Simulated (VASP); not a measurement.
# ScHg (Fm-3m) in VASP: notebook, part 2 of 3

VASP 6.6.1. Earlier steps stand in the parts before.

## Step 3: Relaxation of cell and atoms, PBEsol

This run uses another cell than the first one, of 22.67 Å³/atom.

File INCAR:

```
SYSTEM = ScHg
PREC     = Accurate       ! precision mode
ENCUT    = 500            ! plane-wave cutoff, eV
EDIFF    = 1E-7           ! SCF threshold, eV
ISMEAR   = 1              ! smearing method
SIGMA    = 0.05           ! smearing width, eV
LREAL    = .FALSE.        ! projectors in reciprocal space
LASPH    = .TRUE.         ! aspherical terms in the spheres
NELM     = 120            ! most SCF steps
ALGO     = Normal         ! electronic algorithm
ISIF     = 3              ! what is computed and relaxed
LWAVE    = .FALSE.        ! write WAVECAR
LCHARG   = .FALSE.        ! write CHGCAR
GGA      = PS             ! functional
IBRION   = 2              ! ionic algorithm
NSW      = 60             ! ionic steps
EDIFFG   = -0.01          ! ionic threshold
GGA_COMPAT= .FALSE.      
NELMIN   = 4
```

File KPOINTS:

```
regular mesh
0
G
  8 8 8
  0 0 0
```

File POSCAR:

```
ScHg
1.0
    0.0000000000      2.8300000000      2.8300000000
    2.8300000000      0.0000000000      2.8300000000
    2.8300000000      2.8300000000      0.0000000000
Sc Hg
1 1
Direct
    0.0000000000      0.0000000000      0.0000000000
    0.5000000000      0.5000000000      0.5000000000
```

Potentials or basis: VASP PAW PBE potentials, release 64 (Sc_sv, Hg).

The run is started by

```
cat potpaw_PBE.64/Sc_sv/POTCAR potpaw_PBE.64/Hg/POTCAR > POTCAR
mpirun -np 1 vasp_std > vasp.out
```

OUTCAR:

```text
SYSTEM = ScHg
   PREC = Accurate
   ENCUT = 500
   EDIFF = 1E-7
   ISMEAR = 1
   LREAL = .FALSE.
   LASPH = .TRUE.
   NELM = 120
   ISIF = 3
   GGA = PS
   IBRION = 2
   NSW = 60
   EDIFFG = -0.01
   NELMIN = 4

 ion  position               nearest neighbor table
   1  0.000  0.000  0.000-   2 2.83   2 2.83   2 2.83   2 2.83   2 2.83   2 2.83
   2  0.500  0.500  0.500-   1 2.83   1 2.83   1 2.83   1 2.83   1 2.83   1 2.83

  LATTYP: Found a face centered cubic cell.
 ALAT       =     5.6600000000

  Lattice vectors:

 A1 = (   0.0000000000,   2.8300000000,   2.8300000000)
 A2 = (   2.8300000000,   0.0000000000,   2.8300000000)
 A3 = (   2.8300000000,   2.8300000000,   0.0000000000)

Analysis of symmetry for initial positions (statically):
=====================================================================
 Subroutine PRICEL returns:
 Original cell was already a primitive cell.

 Routine SETGRP: Setting up the symmetry group for a
 face centered cubic supercell.

 Subroutine GETGRP returns: Found 48 space group operations
 (whereof 48 operations were pure point group operations)
 out of a pool of 48 trial point group operations.

The static configuration has the point symmetry O_h .

Analysis of symmetry for dynamics (positions and initial velocities):
=====================================================================
 Subroutine PRICEL returns:
 Original cell was already a primitive cell.

 Routine SETGRP: Setting up the symmetry group for a
 face centered cubic supercell.

 Subroutine GETGRP returns: Found 48 space group operations
 (whereof 48 operations were pure point group operations)
 out of a pool of 48 trial point group operations.

The dynamic configuration has the point symmetry O_h .

 Subroutine INISYM returns: Found 48 space group operations
 (whereof 48 operations are pure point group operations),
 and found     1 'primitive' translations

[... 136 lines left out ...]
 number of electron      23.0000001 magnetization

 Free energy of the ion-electron system (eV)
  ---------------------------------------------------
  ext. energy  EPLUGINS =         0.00000000
  ---------------------------------------------------
  free energy    TOTEN  =        -7.57239332 eV

  energy without entropy =       -7.57171804  energy(sigma->0) =       -7.57216823

------------------------ aborting loop because EDIFF is reached ----------------------------------------

  FORCE on cell =-STRESS in cart. coord.  units (eV):
  Direction    XX          YY          ZZ          XY          YZ          ZX
  --------------------------------------------------------------------------------------
  -------------------------------------------------------------------------------------
  Total        0.8645590      0.8645590      0.8645590     -0.0000000     -0.0000000     -0.0000000
  in kB       30.5573644     30.5573644     30.5573644     -0.0000000     -0.0000000     -0.0000000
  external PRESSURE =      30.5573644 kB  Pullay stress =       0.0000000 kB
[... 59 lines left out ...]
--------------------------------------- Ionic step        3  -------------------------------------------

 number of electron      22.9999998 magnetization

 Free energy of the ion-electron system (eV)
  ---------------------------------------------------
  ext. energy  EPLUGINS =         0.00000000
  ---------------------------------------------------
  free energy    TOTEN  =        -7.58946607 eV

  energy without entropy =       -7.58897392  energy(sigma->0) =       -7.58930202

 E-fermi :   3.6154     XC(G=0): -10.5631

 val. band max:        3.6039721585   @ k =  -0.3750   0.1250   0.0000
 cond. band min:       3.6254223445   @ k =   0.5000   0.1250   0.0000
 fundamental gap:      0.0214501860
 Fermi energy:         3.6153938328

 k-point     1 :       0.0000    0.0000    0.0000
  band No.  band energies     occupation
      1     -46.3982      2.00000
      2     -25.0947      2.00000
      3     -25.0947      2.00000
      4     -25.0947      2.00000
      5      -4.4368      2.00000
      6      -4.3378      2.00000
      7      -4.3378      2.00000
      8      -4.1309      2.00000
      9      -4.1309      2.00000
     10      -4.1309      2.00000
     11       4.9694      0.00000
     12       4.9694      0.00000
     13       4.9694      0.00000
     14       5.7850      0.00000
[... 401 lines left out ...]
      2     -25.1379      2.00000
      3     -25.1159      2.00000
      4     -25.1105      2.00000
      5      -4.2243      2.00000
      6      -4.1175      2.00000
      7      -4.0542      2.00000
      8      -3.9301      2.00000
      9      -3.7623      2.00000
     10      -1.2240      2.00000
     11       1.2853      2.00000
     12       3.1771      2.00000
     13       3.6855     -0.06341
     14       5.3987      0.00000
     15       5.5710      0.00000

 [... further k-points ...]

------------------------ aborting loop because EDIFF is reached ----------------------------------------

  FORCE on cell =-STRESS in cart. coord.  units (eV):
  Direction    XX          YY          ZZ          XY          YZ          ZX
  --------------------------------------------------------------------------------------
  -------------------------------------------------------------------------------------
  Total       -0.0011968     -0.0011968     -0.0011968      0.0000000      0.0000000      0.0000000
  in kB       -0.0406323     -0.0406323     -0.0406323      0.0000000      0.0000000      0.0000000
  external PRESSURE =      -0.0406323 kB  Pullay stress =       0.0000000 kB
[... 17 lines left out ...]
  FREE ENERGIE OF THE ION-ELECTRON SYSTEM (eV)
  ---------------------------------------------------
  free  energy   TOTEN  =        -7.5894660695 eV

  energy  without entropy=       -7.5889739188  energy(sigma->0) =       -7.58930202

 reached required accuracy - stopping structural energy minimisation
```

CONTCAR:

```text
ScHg
   1.00000000000000
     0.0000000000000000    2.8681756309341284    2.8681756309341284
     2.8681756309341284   -0.0000000000000000    2.8681756309341284
     2.8681756309341284    2.8681756309341284   -0.0000000000000000
  Sc              Hg
     1     1
Direct
     0.0000000000000000    0.0000000000000000    0.0000000000000000
     0.5000000000000000    0.5000000000000000    0.5000000000000000

  0.00000000E+00  0.00000000E+00  0.00000000E+00
  0.00000000E+00  0.00000000E+00  0.00000000E+00
```

Wall time 55 s (1 thread of AMD EPYC 7R43 (Zen 3), shared host); peak memory 0.15 GiB.

What came out:

```yaml
Free_energy: -7.5895 eV
Relaxed_volume: 23.59 Å³/atom
Relaxed_cell: a = 4.056 Å, b = 4.056 Å, c = 4.056 Å, α = 60.00°, β = 60.00°, γ = 60.00°
Space_group_after_relaxing_to_0.1_Å: Fm-3m (No. 225)
Energy_gained_by_relaxing: 8.5 meV/atom
Ionic_steps: 3
Pressure_after_relaxing: 0.0 GPa
Band_gap_on_the_k_mesh: zero (an odd number of electrons rules out a gap without spin polarisation)
```

Step by step:
```csv
step,energy change (eV),largest force (eV/Å),pressure (GPa),volume (Å³)
1,0.0000,0.0000,3.06,45.33
2,-0.0124,0.0000,-1.42,48.23
3,-0.0171,0.0000,0.00,47.19
```

Final structure:
```cif
data_structure
_symmetry_space_group_name_H-M 'P 1'
_symmetry_Int_Tables_number 1
_cell_length_a 4.0562
_cell_length_b 4.0562
_cell_length_c 4.0562
_cell_angle_alpha 60.000
_cell_angle_beta 60.000
_cell_angle_gamma 60.000
_cell_volume 47.19
loop_
_atom_site_label
_atom_site_type_symbol
_atom_site_fract_x
_atom_site_fract_y
_atom_site_fract_z
_atom_site_occupancy
Sc1 Sc 0.00000 0.00000 0.00000 1
Hg1 Hg 0.50000 0.50000 0.50000 1
```

Levels at points of the mesh, in eV from the Fermi level:
| k point | band 8 | band 9 | band 10 | band 11 | band 12 | band 13 | band 14 | band 15 |
| --- | --- | --- | --- | --- | --- | --- | --- | --- |
| (0.00, 0.00, 0.00) | -7.75 | -7.75 | -7.75 | 1.35 | 1.35 | 1.35 | 2.17 | 2.17 |
| (0.50, 0.00, 0.00) | -7.40 | -7.40 | -4.83 | -3.17 | -0.15 | -0.15 | 1.77 | 1.77 |
| (0.50, 0.50, 0.00) | -7.29 | -7.29 | -5.08 | -1.73 | 0.63 | 2.08 | 2.08 | 2.21 |

Caveat: the PAW data sets were made with another functional, which shifts forces and pressure a little; spin-orbit coupling is left out, which moves the levels of the heavy elements.

## Step 4: Relaxation of cell and atoms, PBEsol, target pressure 20 GPa, at which the enthalpy is minimised

This run uses another cell than the first one, of 22.67 Å³/atom.

File INCAR:

```
SYSTEM = ScHg
PREC = Accurate
ENCUT = 500
EDIFF = 1E-7
ISMEAR = 1
SIGMA = 0.05
LREAL = .False.
LASPH = .True.
NELM = 120
ALGO = Normal
ISIF = 3
LWAVE = .False.
LCHARG = .False.
GGA = PS
IBRION = 2
NSW = 60
EDIFFG = -0.01
PSTRESS = 200.0
GGA_COMPAT = .False.
NELMIN = 4
```

File KPOINTS:

```
Automatic mesh
0
Gamma
  8 8 8
  0 0 0
```

POSCAR is that of step 3.

Potentials or basis: VASP PAW PBE potentials, release 64 (Sc_sv, Hg).

The run is started by

```
cat potpaw_PBE.64/Sc_sv/POTCAR potpaw_PBE.64/Hg/POTCAR > POTCAR
mpirun -np 1 vasp_std > vasp.out
```

OUTCAR:

```text
SYSTEM = ScHg
   PREC = Accurate
   ENCUT = 500
   EDIFF = 1E-7
   ISMEAR = 1
   LREAL = .False.
   LASPH = .True.
   NELM = 120
   ISIF = 3
   GGA = PS
   IBRION = 2
   NSW = 60
   EDIFFG = -0.01
   PSTRESS = 200.0
   NELMIN = 4

 ion  position               nearest neighbor table
   1  0.000  0.000  0.000-   2 2.83   2 2.83   2 2.83   2 2.83   2 2.83   2 2.83
   2  0.500  0.500  0.500-   1 2.83   1 2.83   1 2.83   1 2.83   1 2.83   1 2.83

  LATTYP: Found a face centered cubic cell.
 ALAT       =     5.6600000000

  Lattice vectors:

 A1 = (   0.0000000000,   2.8300000000,   2.8300000000)
 A2 = (   2.8300000000,   0.0000000000,   2.8300000000)
 A3 = (   2.8300000000,   2.8300000000,   0.0000000000)

Analysis of symmetry for initial positions (statically):
=====================================================================
 Subroutine PRICEL returns:
 Original cell was already a primitive cell.

 Routine SETGRP: Setting up the symmetry group for a
 face centered cubic supercell.

 Subroutine GETGRP returns: Found 48 space group operations
 (whereof 48 operations were pure point group operations)
 out of a pool of 48 trial point group operations.

The static configuration has the point symmetry O_h .

Analysis of symmetry for dynamics (positions and initial velocities):
=====================================================================
 Subroutine PRICEL returns:
[... 153 lines left out ...]
 Free energy of the ion-electron system (eV)
  ---------------------------------------------------
  ext. energy  EPLUGINS =         0.00000000
  ---------------------------------------------------
  free energy    TOTEN  =        -7.57239332 eV

  energy without entropy =       -7.57171804  energy(sigma->0) =       -7.57216823

 E-fermi :   3.8869     XC(G=0): -10.7562

 val. band max:        3.8765808396   @ k =  -0.3750   0.1250   0.0000
 cond. band min:       3.8979809563   @ k =   0.5000   0.1250   0.0000
 fundamental gap:      0.0214001167
 Fermi energy:         3.8869359616

 k-point     1 :       0.0000    0.0000    0.0000
  band No.  band energies     occupation
      1     -46.0122      2.00000
      2     -24.7168      2.00000
      3     -24.7168      2.00000
      4     -24.7168      2.00000
      5      -4.3551      2.00000
      6      -4.1951      2.00000
      7      -4.1951      2.00000
      8      -3.9787      2.00000
      9      -3.9787      2.00000
     10      -3.9787      2.00000
     11       5.3296      0.00000
     12       5.3296      0.00000
     13       5.3296      0.00000
     14       6.2151      0.00000
[... 642 lines left out ...]
--------------------------------------- Ionic step        7  -------------------------------------------

 number of electron      23.0000002 magnetization

 Free energy of the ion-electron system (eV)
  ---------------------------------------------------
  ext. energy  EPLUGINS =         0.00000000
  ---------------------------------------------------
  free energy    TOTEN  =        -7.16330430 eV

  energy without entropy =       -7.16219632  energy(sigma->0) =       -7.16293497

 E-fermi :   4.9913     XC(G=0): -11.4932

 val. band max:        4.9729947781   @ k =  -0.3750   0.1250   0.0000
 cond. band min:       4.9940932359   @ k =   0.5000   0.1250   0.0000
 fundamental gap:      0.0210984578
 Fermi energy:         4.9913074984

 k-point     1 :       0.0000    0.0000    0.0000
  band No.  band energies     occupation
      1     -44.4690      2.00000
      2     -23.2089      2.00000
      3     -23.2089      2.00000
      4     -23.2089      2.00000
      5      -3.9833      2.00000
      6      -3.6472      2.00000
      7      -3.6472      2.00000
      8      -3.3987      2.00000
      9      -3.3987      2.00000
     10      -3.3987      2.00000
     11       6.7894      0.00000
     12       6.7894      0.00000
     13       6.7894      0.00000
     14       7.9757      0.00000
[... 448 lines left out ...]
  energy  without entropy=       -7.1621963166  energy(sigma->0) =       -7.16293497

  enthalpy is  TOTEN    =        -2.2844160543 eV   P V=        4.8788882424

 reached required accuracy - stopping structural energy minimisation
```

CONTCAR:

```text
ScHg
   1.00000000000000
    -0.0000000000000000    2.6935424252823892    2.6935424252823892
     2.6935424252823892   -0.0000000000000000    2.6935424252823892
     2.6935424252823892    2.6935424252823892   -0.0000000000000000
  Sc              Hg
     1     1
Direct
     0.0000000000000000    0.0000000000000000    0.0000000000000000
     0.5000000000000000    0.5000000000000000    0.5000000000000000

  0.00000000E+00  0.00000000E+00  0.00000000E+00
  0.00000000E+00  0.00000000E+00  0.00000000E+00
```

Run time: 2 min. Hardware: 1 thread of AMD EPYC 7R43 (Zen 3), shared host; peak memory 0.16 GiB.

What came out:

```yaml
Free_energy: -7.1633 eV
Relaxed_volume: 19.54 Å³/atom
Relaxed_cell: a = 3.809 Å, b = 3.809 Å, c = 3.809 Å, α = 60.00°, β = 60.00°, γ = 60.00°
Space_group_after_relaxing_to_0.1_Å: Fm-3m (No. 225)
Energy_change_on_relaxing_the_run_minimises_the_enthalpy: +204.5 meV/atom
Ionic_steps: 7
Pressure_after_relaxing: 20.0 GPa
Band_gap_on_the_k_mesh: zero (an odd number of electrons rules out a gap without spin polarisation)
```

Step by step:
```tsv
step	energy change (eV)	largest force (eV/Å)	pressure (GPa)	volume (Å³)
1	0.0000	0.0000	3.06	45.33
2	2.4058	0.0000	71.19	31.35
3	0.3658	0.0000	18.65	39.44
4	0.3992	0.0000	19.71	39.16
5	0.4138	0.0000	20.15	39.05
6	0.4022	0.0000	19.80	39.14
7	0.4091	0.0000	20.00	39.08
```

Final structure:
```yaml
crystal:
  lattice:
    - [0.00000, 2.69354, 2.69354]
    - [2.69354, 0.00000, 2.69354]
    - [2.69354, 2.69354, 0.00000]
  atoms:
    - { symbol: Sc, position: [0.00000, 0.00000, 0.00000] }
    - { symbol: Hg, position: [0.50000, 0.50000, 0.50000] }
```

Caveat: the cell is relaxed towards a set pressure, so the run minimises the enthalpy, not the energy; the PAW data sets were made with another functional, which shifts forces and pressure a little; spin-orbit coupling is left out, which moves the levels of the heavy elements.

## Step 5: Relaxation of cell and atoms, PBEsol, target pressure 40 GPa, at which the enthalpy is minimised

This run uses another cell than the first one, of 22.67 Å³/atom.

File INCAR:

```
SYSTEM = ScHg
  PREC = Accurate
  ENCUT = 500
  EDIFF = 1E-7
  ISMEAR = 1
  SIGMA = 0.05
  LREAL = .FALSE.
  LASPH = .TRUE.
  NELM = 120
  ALGO = Normal
  ISIF = 3
  LWAVE = .FALSE.
  LCHARG = .FALSE.
  GGA = PS
  IBRION = 2
  NSW = 60
  EDIFFG = -0.01
  PSTRESS = 400.0
  GGA_COMPAT = .FALSE.
  NELMIN = 4
```

File KPOINTS:

```
Automatic mesh
0
G
  8 8 8
  0 0 0
```

POSCAR is that of step 4.

The run is started by

```
cat potpaw_PBE.64/Sc_sv/POTCAR potpaw_PBE.64/Hg/POTCAR > POTCAR
mpirun -np 1 vasp_std > vasp.out
```

It took 3.4 min on 1 thread of AMD EPYC 7R43 (Zen 3), shared host; peak memory 0.16 GiB.

It converged, with:

```
Free energy                                                : -6.4398 eV
Relaxed volume                                             : 17.55 Å³/atom
Relaxed cell                                               : a = 3.675 Å, b = 3.675 Å, c = 3.675 Å, α = 60.00°, β = 60.00°, γ = 60.00°
Space group after relaxing (to 0.1 Å)                      : Fm-3m (No. 225)
Energy change on relaxing (the run minimises the enthalpy) : +566.3 meV/atom
Ionic steps                                                : 16
Pressure after relaxing                                    : 40.0 GPa
Band gap on the k mesh                                     : zero (an odd number of electrons rules out a gap without spin polarisation)
```

The path:
```tsv
step	energy change (eV)	largest force (eV/Å)	pressure (GPa)	volume (Å³)
1	0.0000	0.0000	3.06	45.33
2	18.4163	0.0000	474.52	18.96
3	0.7237	0.0000	29.14	37.02
4	0.9269	0.0000	34.63	35.99
5	1.1386	0.0000	40.15	35.08
6	1.0921	0.0000	38.96	35.27
7	1.0948	0.0000	39.03	35.26
8	1.1030	0.0000	39.24	35.23
9	1.1031	0.0000	39.24	35.23
10	1.1035	0.0000	39.25	35.23
11	1.1043	0.0000	39.27	35.22
12	1.1059	0.0000	39.32	35.22
13	1.1090	0.0000	39.39	35.20
14	1.1154	0.0000	39.56	35.18
15	1.1281	0.0000	39.89	35.13
16	1.1325	0.0000	40.00	35.11
```

Final structure:
```yaml
crystal:
  lattice:
    - [0.00000, 2.59894, 2.59894]
    - [2.59894, 0.00000, 2.59894]
    - [2.59894, 2.59894, 0.00000]
  atoms:
    - { symbol: Sc, position: [0.00000, 0.00000, 0.00000] }
    - { symbol: Hg, position: [0.50000, 0.50000, 0.50000] }
```

Levels at points of the mesh, in eV from the Fermi level:
```csv
k point,band 7,band 8,band 9,band 10,band 11,band 12,band 13,band 14,band 15
"(0.00, 0.00, 0.00)",-9.09,-8.82,-8.82,-8.82,2.10,2.10,2.10,3.55,3.55
"(0.50, 0.00, 0.00)",-8.53,-8.07,-8.07,-4.81,-3.97,-0.26,-0.26,2.45,2.45
"(0.50, 0.50, 0.00)",-8.75,-7.91,-7.91,-5.75,-2.02,1.16,2.96,2.96,3.12
```

Caveat: the cell is relaxed towards a set pressure, so the run minimises the enthalpy, not the energy; the volume moved by over 15 % at a fixed basis, so the end points are rough; the PAW data sets were made with another functional, which shifts forces and pressure a little; spin-orbit coupling is left out, which moves the levels of the heavy elements.

(Part 2 of 3 ends here.)
